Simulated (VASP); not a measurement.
Calculation: PBE GGA, VASP's PBE PAW potentials (set 64) (plane waves; VASP).

The input files of a VASP run:

File POSCAR:
```
EuO
1
    0.0000000000     2.4888842370     2.4888842370
    2.4888842370     0.0000000000     2.4888842370
    2.4888842370     2.4888842370     0.0000000000
Eu O
1 1
Direct
  0.0000000000   0.0000000000   0.0000000000
  0.5000000000   0.5000000000   0.5000000000
```

### INCAR
```
ALGO = Normal
EDIFF = 1E-6
ENCUT = 520
GGA = PE
ICHARG = 11
ISMEAR = 0
LASPH = T
LCHARG = F
LMAXMIX = 6
LREAL = F
LWAVE = F
NELM = 100
PREC = Accurate
SIGMA = 0.05
SYSTEM = EuO
```

KPOINTS:
```
k-points along high-symmetry lines
15
Line-mode
Reciprocal
  0.000000   0.000000   0.000000 ! GAMMA
  0.500000   0.000000   0.500000 ! X

  0.500000   0.000000   0.500000 ! X
  0.625000   0.250000   0.625000 ! U

  0.375000   0.375000   0.750000 ! K
  0.000000   0.000000   0.000000 ! GAMMA

  0.000000   0.000000   0.000000 ! GAMMA
  0.500000   0.500000   0.500000 ! L

  0.500000   0.500000   0.500000 ! L
  0.500000   0.250000   0.750000 ! W

  0.500000   0.250000   0.750000 ! W
  0.500000   0.000000   0.500000 ! X
```

POTCAR, in this order: Eu_2 O (PBE.64 set). Program: vasp_std. Read from the step before: CHGCAR.

The resulting files:

File OSZICAR:
```
       N       E                     dE             d eps       ncg     rms          rms(c)
DAV:   1     0.862824698899E+02    0.86282E+02   -0.62955E+03  2044   0.122E+03
DAV:   2    -0.241222584527E+01   -0.88695E+02   -0.83940E+02  2798   0.323E+02
DAV:   3    -0.113342947463E+02   -0.89221E+01   -0.79520E+01  3229   0.914E+01
DAV:   4    -0.115293575658E+02   -0.19506E+00   -0.19392E+00  3181   0.107E+01
DAV:   5    -0.115315010481E+02   -0.21435E-02   -0.21405E-02  2881   0.814E-01
DAV:   6    -0.115315234987E+02   -0.22451E-04   -0.22446E-04  2831   0.848E-02
DAV:   7    -0.115315241548E+02   -0.65604E-06   -0.65603E-06  2883   0.126E-02
   1 F= -.11531524E+02 E0= -.11531524E+02  d E =-.118952E-16
```

OUTCAR:
```
 val. band max:        1.5464909175   @ k =   0.5000   0.0000   0.5000

 cond. band min:       4.2663580485   @ k =   0.5000   0.0000   0.5000



 k-point     1 :       0.0000    0.0000    0.0000
  band No.  band energies     occupation
      1     -13.8469      2.00000
      2     -12.8123      2.00000
      3     -12.8123      2.00000
      4     -12.8123      2.00000
      5       1.4890      2.00000
      6       1.4890      2.00000
      7       1.4890      2.00000
      8       6.0057      0.00000
      9       7.5580      0.00000
     10       7.5580      0.00000
     11       7.5580      0.00000

 k-point     2 :       0.0357    0.0000    0.0357
  band No.  band energies     occupation
      1     -13.9337      2.00000
      2     -12.8194      2.00000
      3     -12.8194      2.00000
      4     -12.7228      2.00000
      5       1.3773      2.00000
      6       1.4815      2.00000
      7       1.4815      2.00000
      8       6.1000      0.00000
      9       7.4812      0.00000
     10       7.6257      0.00000
     11       7.6257      0.00000

 k-point     3 :       0.0714    0.0000    0.0714
  band No.  band energies     occupation
      1     -14.1281      2.00000
      2     -12.8402      2.00000
      3     -12.8402      2.00000
      4     -12.5234      2.00000
      5       1.0899      2.00000
      6       1.4615      2.00000
      7       1.4615      2.00000
      8       6.3435      0.00000
      9       7.2685      0.00000
     10       7.8250      0.00000
     11       7.8250      0.00000

 k-point     4 :       0.1071    0.0000    0.1071
  band No.  band energies     occupation
      1     -14.3476      2.00000
      2     -12.8735      2.00000
      3     -12.8735      2.00000
      4     -12.3054      2.00000
      5       0.7261      2.00000
      6       1.4347      2.00000
      7       1.4347      2.00000
      8       6.6628      0.00000
      9       6.9606      0.00000
     10       8.1452      0.00000
...
```

The 4f electrons are frozen in the core of the lanthanide potential, so 4f levels, which can set the real gap, and their magnetism are missing. The density is held fixed in this step, so its total energy and stress have no physical meaning.

The compound is EuO in the rock salt structure. It was relaxed first, which changed the volume by -9 %.
